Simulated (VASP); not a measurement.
# A VASP study of VCrO4 (optB86b-vdW + U): structure first, properties next, part 6 of 8

How well does optB86b-vdW + U reproduce what experiment finds for VCrO4? The cell is relaxed first, and properties follow on it. The start is a cell from a database of measured crystal structures.

VASP 6.6.1; optB86b-vdW, DFT+U (Cr d 4 eV, V d 5 eV), spin-polarised from a ferromagnetic start; plane waves and PAW (V_sv, Cr_pv, O).

Still holding for the runs below: The magnetic state follows from one typed start and may not be the lowest.

So far, gap on the k-mesh (eV): step 2 (full relaxation (optB86b-vdW + U)) 2.12; step 3 (second relaxation) 2.12. The relaxed cell has a, b, c = 5.646, 8.285, 6.103 Å (conventional setting).

**6. Total and projected DOS (optB86b-vdW + U)**

A density of states needs more k-points than a total energy; ISMEAR = -5 takes tetrahedra, and LORBIT projects the states on the PAW spheres. The mesh is finer than in the run before.

Input file INCAR:

```
SYSTEM = VCrO4
PREC = Accurate
ENCUT = 520
EDIFF = 1E-06
NELM = 100
ISMEAR = -5
SIGMA = 0.05
LREAL = .FALSE.
ALGO = Normal
GGA = MK
AGGAC = 0
LUSE_VDW = .TRUE.
PARAM1 = 0.1234
PARAM2 = 1
LASPH = .TRUE.
NBANDS = 87
ISPIN = 2
MAGMOM = 0.154 0.154 2.915 2.915 -0.046 -0.046 -0.046 -0.046 -0.035 -0.035 -0.035 -0.035
LDAU = .TRUE.
LDAUTYPE = 2
LDAUL = 2 2 -1
LDAUU = 5 4 0
LDAUJ = 0 0 0
LDAUPRINT = 1
LMAXMIX = 4
LORBIT = 11
LWAVE = .FALSE.
LCHARG = .FALSE.
KPAR = 8
NEDOS = 2001
```

Input file POSCAR:

```
VCrO4
1.0
    2.8230055340     -4.1427358862      0.0000000000
    2.8230055340      4.1427358862      0.0000000000
    0.0000000000      0.0000000000      6.1030386435
V Cr O
2 2 8
Direct
    0.6412579368      0.3587420632      0.2500000000
    0.3587420632      0.6412579368      0.7500000000
    0.0000000000      0.0000000000      0.0000000000
    0.0000000000      0.0000000000      0.5000000000
    0.7612762714      0.2387237286      0.0269905369
    0.2387237286      0.7612762714      0.5269905369
    0.2387237286      0.7612762714      0.9730094631
    0.7612762714      0.2387237286      0.4730094631
    0.7855612089      0.7478143723      0.2500000000
    0.2144387911      0.2521856277      0.7500000000
    0.7478143723      0.7855612089      0.7500000000
    0.2521856277      0.2144387911      0.2500000000
```

Input file KPOINTS:

```
Automatic mesh
0
Gamma
6 6 5
0 0 0
```

The projector-augmented-wave data sets are V_sv, Cr_pv and O (PBE family, release 64).

Command:

```console
$ mpirun -np 8 vasp_std
```

The log of the run:

```text
[banner, memory and clock lines left out]
running    8 mpi-ranks, on    1 nodes
 distrk:  each k-point on    1 cores,    8 groups
 distr:  one band on    1 cores,    1 groups

 POSCAR found type information on POSCAR V CrO
 POSCAR found :  3 types and      12 ions
 [... a notice as in an earlier step ...]

 [... a notice as in an earlier step ...]

 [... a notice as in an earlier step ...]

 LDA part: xc-table for (Slater+PW92), standard interpolation
 POSCAR, INCAR and KPOINTS ok, starting setup
 FFT: planning ... GRIDC
 FFT: planning ... GRID_SOFT
 FFT: planning ... GRID
 WAVECAR not read
 entering main loop
       N       E                     dE             d eps       ncg     rms          rms(c)
DAV:   1     0.129185285796E+04    0.12919E+04   -0.50574E+04 13604   0.120E+03
DAV:   2     0.192820955772E+02   -0.12726E+04   -0.11747E+04 13678   0.399E+02
DAV:   3    -0.917645439811E+02   -0.11105E+03   -0.10806E+03 15050   0.134E+02
DAV:   4    -0.938624689962E+02   -0.20979E+01   -0.20838E+01 15616   0.194E+01
DAV:   5    -0.938838777743E+02   -0.21409E-01   -0.21347E-01 16105   0.201E+00    0.698E+01
DAV:   6    -0.744244232323E+02    0.19459E+02   -0.88741E+01 16107   0.696E+01    0.424E+01
DAV:   7    -0.709043723101E+02    0.35201E+01   -0.67088E+01 14564   0.692E+01    0.354E+01
DAV:   8    -0.658433912347E+02    0.50610E+01   -0.73662E+00 14336   0.159E+01    0.192E+01
DAV:   9    -0.638179912105E+02    0.20254E+01   -0.16825E+00 16773   0.120E+01    0.486E+00
DAV:  10    -0.639136966963E+02   -0.95705E-01   -0.50611E-01 14633   0.290E+00    0.292E+00
DAV:  11    -0.638956430021E+02    0.18054E-01   -0.12249E-01 14241   0.158E+00    0.749E-01
DAV:  12    -0.638961755710E+02   -0.53257E-03   -0.11091E-02 14999   0.633E-01    0.351E-01
DAV:  13    -0.638966040794E+02   -0.42851E-03   -0.33540E-03 14589   0.247E-01    0.205E-01
DAV:  14    -0.638975410883E+02   -0.93701E-03   -0.56160E-04 14608   0.102E-01    0.122E-01
DAV:  15    -0.638976783547E+02   -0.13727E-03   -0.12583E-04 14654   0.480E-02    0.673E-02
DAV:  16    -0.638977911468E+02   -0.11279E-03   -0.10737E-04 14515   0.462E-02    0.265E-02
DAV:  17    -0.638978068580E+02   -0.15711E-04   -0.25725E-05 14177   0.224E-02    0.213E-02
DAV:  18    -0.638978091329E+02   -0.22749E-05   -0.95915E-06 13802   0.185E-02    0.106E-02
DAV:  19    -0.638978107950E+02   -0.16621E-05   -0.39713E-06 11620   0.682E-03    0.561E-03
DAV:  20    -0.638978113180E+02   -0.52303E-06   -0.71668E-07  7937   0.393E-03
   1 F= -.63897811E+02 E0= -.63897811E+02  d E =0.000000E+00  mag=     6.0000
```

Elapsed: 5.7 min, on 8 MPI ranks of AMD EPYC 7R43, shared host; peak memory 9.4 GiB; 45 min of CPU time.

OUTCAR, selected parts (step 6):

```text
   k-points           NKPTS =     39   k-points in BZ     NKDIM =     39   number of bands    NBANDS=     87

   NELECT =      98.0000    total number of electrons

atom =   1  type =  1  l = 2

 onsite density matrix

spin component  1

  0.3267 -0.0000  0.0000  0.0000 -0.0000
 -0.0000  0.4517  0.0000  0.0000 -0.0000
  0.0000  0.0000  0.3032  0.0000 -0.0731
  0.0000  0.0000  0.0000  0.2513  0.0000
 -0.0000 -0.0000 -0.0731  0.0000  0.2951

spin component  2

  0.3000 -0.0000  0.0000  0.0000  0.0000
 -0.0000  0.4227  0.0000  0.0000  0.0000
  0.0000  0.0000  0.3018  0.0000 -0.0661
  0.0000  0.0000  0.0000  0.2073  0.0000
  0.0000  0.0000 -0.0661  0.0000  0.2470

 occupancies and eigenvectors

  o =  0.2028  v =  0.0000  0.0000  0.0000  0.0000  0.0000  0.0000 -0.0000 -0.5555  0.0000 -0.8315      0.0000  0.0000  0.0000  0.0000  0.0000  0.0000  0.0000  0.0000  0.0000  0.0000
  o =  0.2073  v =  0.0000  0.0000  0.0000  0.0000  0.0000  0.0000 -0.0000 -0.0000 -1.0000 -0.0000      0.0000  0.0000  0.0000  0.0000  0.0000  0.0000  0.0000  0.0000  0.0000  0.0000
  o =  0.2259  v =  0.0000  0.0000  0.6875 -0.0000  0.7262  0.0000  0.0000  0.0000  0.0000  0.0000      0.0000  0.0000  0.0000  0.0000  0.0000  0.0000  0.0000  0.0000  0.0000  0.0000
  o =  0.2513  v =  0.0000 -0.0000  0.0000  1.0000  0.0000  0.0000  0.0000  0.0000  0.0000  0.0000      0.0000  0.0000  0.0000  0.0000  0.0000  0.0000  0.0000  0.0000  0.0000  0.0000
  o =  0.3000  v =  0.0000  0.0000  0.0000  0.0000  0.0000  1.0000  0.0000  0.0000  0.0000  0.0000      0.0000  0.0000  0.0000  0.0000  0.0000  0.0000  0.0000  0.0000  0.0000  0.0000
  o =  0.3267  v =  1.0000  0.0000  0.0000  0.0000  0.0000  0.0000  0.0000  0.0000  0.0000  0.0000      0.0000  0.0000  0.0000  0.0000  0.0000  0.0000  0.0000  0.0000  0.0000  0.0000
  o =  0.3459  v =  0.0000  0.0000  0.0000  0.0000  0.0000  0.0000 -0.0000 -0.8315  0.0000  0.5555      0.0000  0.0000  0.0000  0.0000  0.0000  0.0000  0.0000  0.0000  0.0000  0.0000
  o =  0.3724  v =  0.0000 -0.0000 -0.7262  0.0000  0.6875  0.0000  0.0000  0.0000  0.0000  0.0000      0.0000  0.0000  0.0000  0.0000  0.0000  0.0000  0.0000  0.0000  0.0000  0.0000
  o =  0.4227  v =  0.0000  0.0000  0.0000  0.0000  0.0000  0.0000 -1.0000  0.0000  0.0000  0.0000      0.0000  0.0000  0.0000  0.0000  0.0000  0.0000  0.0000  0.0000  0.0000  0.0000
  o =  0.4517  v =  0.0000 -1.0000  0.0000  0.0000 -0.0000  0.0000  0.0000  0.0000  0.0000  0.0000      0.0000  0.0000  0.0000  0.0000  0.0000  0.0000  0.0000  0.0000  0.0000  0.0000

atom =   2  type =  1  l = 2

 onsite density matrix

spin component  1

spin component  2

  0.3000 -0.0000  0.0000 -0.0000  0.0000
 -0.0000  0.4227  0.0000  0.0000  0.0000
  0.0000  0.0000  0.3018  0.0000 -0.0661
 -0.0000  0.0000  0.0000  0.2073  0.0000
  0.0000  0.0000 -0.0661  0.0000  0.2470

 occupancies and eigenvectors

  o =  0.2028  v =  0.0000  0.0000  0.0000  0.0000  0.0000  0.0000 -0.0000  0.5555  0.0000  0.8315      0.0000  0.0000  0.0000  0.0000  0.0000  0.0000  0.0000  0.0000  0.0000  0.0000
  o =  0.2073  v =  0.0000  0.0000  0.0000  0.0000  0.0000  0.0000 -0.0000 -0.0000  1.0000 -0.0000      0.0000  0.0000  0.0000  0.0000  0.0000  0.0000  0.0000  0.0000  0.0000  0.0000
  o =  0.2259  v =  0.0000 -0.0000  0.6875 -0.0000  0.7262  0.0000  0.0000  0.0000  0.0000  0.0000      0.0000  0.0000  0.0000  0.0000  0.0000  0.0000  0.0000  0.0000  0.0000  0.0000
  o =  0.2513  v =  0.0000  0.0000  0.0000  1.0000  0.0000  0.0000  0.0000  0.0000  0.0000  0.0000      0.0000  0.0000  0.0000  0.0000  0.0000  0.0000  0.0000  0.0000  0.0000  0.0000
  o =  0.3000  v =  0.0000  0.0000  0.0000  0.0000  0.0000  1.0000  0.0000  0.0000  0.0000  0.0000      0.0000  0.0000  0.0000  0.0000  0.0000  0.0000  0.0000  0.0000  0.0000  0.0000
  o =  0.3267  v =  1.0000  0.0000  0.0000  0.0000  0.0000  0.0000  0.0000  0.0000  0.0000  0.0000      0.0000  0.0000  0.0000  0.0000  0.0000  0.0000  0.0000  0.0000  0.0000  0.0000
[...]
0.0000 -0.1124 -0.2822  0.0000  0.4944

spin component  2

 occupancies and eigenvectors

  o =  0.0383  v =  0.0000  0.0000  0.0000  0.0000  0.0000 -0.0000  0.2603 -0.8356  0.0000  0.4837      0.0000  0.0000  0.0000  0.0000  0.0000  0.0000  0.0000  0.0000  0.0000  0.0000
  o =  0.0457  v =  0.0000  0.0000  0.0000  0.0000  0.0000 -0.9901  0.0000  0.0000  0.1405 -0.0000      0.0000  0.0000  0.0000  0.0000  0.0000  0.0000  0.0000  0.0000  0.0000  0.0000
  o =  0.0498  v =  0.0000  0.0000  0.0000  0.0000  0.0000 -0.0000 -0.9409 -0.1071  0.0000  0.3214      0.0000  0.0000  0.0000  0.0000  0.0000  0.0000  0.0000  0.0000  0.0000  0.0000
  o =  0.1938  v =  0.0000  0.0000  0.0000  0.0000  0.0000 -0.1405  0.0000 -0.0000 -0.9901 -0.0000      0.0000  0.0000  0.0000  0.0000  0.0000  0.0000  0.0000  0.0000  0.0000  0.0000
  o =  0.2012  v =  0.0000  0.0000  0.0000  0.0000  0.0000 -0.0000  0.2167  0.5388 -0.0000  0.8141      0.0000  0.0000  0.0000  0.0000  0.0000  0.0000  0.0000  0.0000  0.0000  0.0000
  o =  0.2803  v = -0.1353  0.0000  0.0000 -0.9908  0.0000  0.0000  0.0000  0.0000  0.0000  0.0000      0.0000  0.0000  0.0000  0.0000  0.0000  0.0000  0.0000  0.0000  0.0000  0.0000
  o =  0.2916  v =  0.0000 -0.2050 -0.5159  0.0000 -0.8318  0.0000  0.0000  0.0000  0.0000  0.0000      0.0000  0.0000  0.0000  0.0000  0.0000  0.0000  0.0000  0.0000  0.0000  0.0000
  o =  0.9434  v = -0.9908  0.0000  0.0000  0.1353  0.0000  0.0000  0.0000  0.0000  0.0000  0.0000      0.0000  0.0000  0.0000  0.0000  0.0000  0.0000  0.0000  0.0000  0.0000  0.0000
  o =  0.9448  v =  0.0000 -0.8984  0.4364  0.0000 -0.0492  0.0000  0.0000  0.0000  0.0000  0.0000      0.0000  0.0000  0.0000  0.0000  0.0000  0.0000  0.0000  0.0000  0.0000  0.0000
  o =  0.9496  v =  0.0000 -0.3883 -0.7372  0.0000  0.5530  0.0000  0.0000  0.0000  0.0000  0.0000      0.0000  0.0000  0.0000  0.0000  0.0000  0.0000  0.0000  0.0000  0.0000  0.0000

 E-fermi :   2.6793

 spin component 1
 k-point     1 :       0.0000    0.0000    0.0000
  band No.  band energies     occupation
    ...
     48       1.4991      1.00000
     49       1.5176      1.00000
     50       1.6566      1.00000
     51       1.8458      1.00000
     52       2.4288      1.00000
     53       4.7956      0.00000
     54       5.2499      0.00000
     55       5.4661      0.00000
     56       5.6562      0.00000
     57       6.0965      0.00000
    ...

 k-point     2 :       0.1667    0.0000    0.0000
  band No.  band energies     occupation
    ...
     48       1.5205      1.00000
     49       1.6793      1.00000
     50       1.6812      1.00000
     51       2.1340      1.00000
     52       2.3136      1.00000
     53       4.8390      0.00000
     54       5.3317      0.00000
     55       5.5238      0.00000
     56       5.7503      0.00000
     57       5.8480      0.00000
    ...

Total vdW correction in eV:     18.8362983

  Total        0.0144283      0.0937371      0.1042276      0.0000000      0.0000000      0.0000000
  in kB        0.1619383      1.0520754      1.1698174      0.0000000      0.0000000      0.0000000
  external PRESSURE =       0.7946104 kB  Pullay stress =       0.0000000 kB

 POSITION                                       TOTAL-FORCE (eV/Angst)
 -----------------------------------------------------------------------------------
      2.82301     -1.17039      1.52576        -0.000000      0.008975      0.000000
      2.82301      1.17039      4.57728        -0.000000     -0.008975     -0.000000
      0.00000      0.00000      0.00000        -0.000000      0.000000      0.000000
      0.00000      0.00000      3.05152        -0.000000      0.000000      0.000000
      2.82301     -2.16480      0.16472        -0.000000     -0.002484      0.000252
      2.82301      2.16480      3.21624        -0.000000      0.002484      0.000252
      2.82301      2.16480      5.93831        -0.000000      0.002484     -0.000252
      2.82301     -2.16480      2.88680        -0.000000     -0.002484     -0.000252
      4.32873     -0.15638      1.52576        -0.005143      0.007650      0.000000
      1.31728      0.15638      4.57728         0.005143     -0.007650      0.000000
      4.32873      0.15638      4.57728        -0.005143     -0.007650      0.000000
      1.31728     -0.15638      1.52576         0.005143      0.007650      0.000000
 -----------------------------------------------------------------------------------
    total drift:                                0.000000      0.000000     -0.000000

  FREE ENERGIE OF THE ION-ELECTRON SYSTEM (eV)
  ---------------------------------------------------
  free  energy   TOTEN  =       -63.8978113180 eV

  energy  without entropy=      -63.8978113180  energy(sigma->0) =      -63.89781132

Total vdW correction in eV:     18.8362884

[... 12 parts as in an earlier step ...]

[... 12 further parts left out ...]
```

Numbers from this step:

* irreducible k-points: 39
* free energy (TOTEN): -63.8978 eV
* Fermi energy: 2.679 eV
* pressure: 0.07946 GPa

The density of states has structure finer than the step of the table below, so its rows give means over 0.5 eV, whole bins alone (the curve runs from -12.0 to 3.60 eV). Peaks (eV: height): total up -4.89: 9.18, -4.34: 8.95, -1.66: 9.64, -1.29: 10.7; total down -4.06: 12.1, -1.29: 10.6, 3.14: 11.5, 3.32: 10.4; O p up -4.89: 3.77, -4.43: 3.93, -1.66: 4.71, -1.29: 4.34; O p down -4.06: 6.23, -3.78: 4.74, -1.75: 5.92, -1.29: 7.02; Cr d up -1.66: 2.12, -1.29: 3.84, -0.83: 3.14, 2.86: 2.63.

States under -12.0 eV and over 3.6 eV are left out. Density of states against energy, zero at the valence-band top; means over each step; 7 of 14 lines; values in states/eV/cell:

```tsv
energy (eV)	total up	total down	O p up	O p down	Cr d up	Cr d down	V d up
-6.5	0	0	0	0	0	0	0
-6.0	0.0160	0	0.00631	0	0.00384	0	0.00103
-5.5	1.78	0	0.724	0	0.373	0	0.175
-5.0	3.91	1.93	1.59	0.983	0.670	0.0435	0.499
-4.5	7.82	4.69	3.40	2.36	1.31	0.136	1.10
-4.0	6.15	8.14	2.85	4.18	1.12	0.490	0.807
-3.5	4.51	6.61	2.17	3.60	0.777	0.532	0.577
-3.0	5.29	4.58	2.44	2.59	1.10	0.192	0.603
-2.5	4.55	4.74	2.14	2.78	0.877	0.133	0.478
-2.0	5.77	4.85	2.82	3.04	1.01	0.149	0.564
-1.5	7.51	7.82	3.51	5.14	1.97	0.177	0.467
-1.0	7.93	4.36	3.45	3.04	2.61	0.0506	0.421
-0.5	3.66	0.211	1.64	0.154	1.25	0.00196	0.132
0.0	1.04	0	0.440	0	0.407	0	0.0232
0.5	0	0	0	0	0	0	0
1.0	0	0	0	0	0	0	0
1.5	0	0	0	0	0	0	0
2.0	0.174	0	0.00723	0	0.0768	0	0.0736
2.5	3.56	0.0632	0.386	0.00487	1.33	0.0134	1.46
3.0	4.93	5.16	0.743	0.506	1.44	0.872	2.10
```

The gap on this mesh is 2.12 eV. In the top eV of the valence band the largest shares in the PAW spheres are O p 48 % and Cr d 30 %. The rest lies in smaller channels or between the spheres.

(Continued in part 7 of 8.)

[Lines on the potential files, build, host, timing and source positions are cut from VASP's logs without a mark.]

[Logs are printed without paths, hosts, clocks, repeated set-up lines and the standing remarks that a program may print on its own settings, such as how far it seeks lower states.]

[Hosts, paths, dates, database ids (printed as entryN), source tags and the programs' standing remarks are cut or masked in the printed files.]

[A measured line is paired with the nearest computed mode of its activity, which favours agreement.]

[In band tables of VASP the shares of atoms and orbitals are scaled to a sum of 1 inside the atoms' spheres.]
